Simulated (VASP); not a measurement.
Set up this calculation in VASP 6.6.1, as the native input.

```yaml
Task: single point
Functional: PBE
Potentials_or_basis: VASP PAW PBE potentials, release 64 (Sr_sv, O)
Cutoff: 600 eV
k_mesh: 2 × 2 × 2
Occupations: gaussian, width 0.01 eV
Spin: no spin polarisation
Dipole_correction: no
Further_INCAR_settings: ALGO = Normal; EDIFF = 1e-06; NBANDS = 15
```

The structure of SrO lies in POSCAR:

```
SrO
1.0
    0.0000000000      2.3504189100      2.3504189100
    2.3504189100      0.0000000000      2.3504189100
    2.3504189100      2.3504189100      0.0000000000
Sr O
1 1
Direct
    0.0000000000      0.0000000000      0.0000000000
    0.5000000000      0.5000000000      0.5000000000
```

The input as run:

INCAR

```
ALGO = Normal
EDIFF = 1E-6
ENCUT = 600
GGA = PE
GGA_COMPAT = F
ISIF = 2
ISMEAR = 0
LASPH = T
LCHARG = F
LREAL = F
LWAVE = F
NBANDS = 15
NELM = 120
PREC = Accurate
SIGMA = 0.01
```

KPOINTS

```
k-points
0
Gamma
  2 2 2
```

Potentials or basis: VASP PAW PBE potentials, release 64 (Sr_sv, O).

Launch:

```sh
$ cat potpaw_PBE.64/Sr_sv/POTCAR potpaw_PBE.64/O/POTCAR > POTCAR
$ mpirun -np 1 vasp_std > vasp.out
```

It gave:

* Pressure: 52.7 GPa
* Band gap on the k mesh: 2.37 eV

Caveat: the k points lie up to 1.16 Å⁻¹ apart, too coarse for converged energies, forces and pressures.

Run time: 3 s on 1 thread of Intel(R) Xeon(R) 6975P-C (Granite Rapids), on a shared host, peak memory 0.15 GiB.
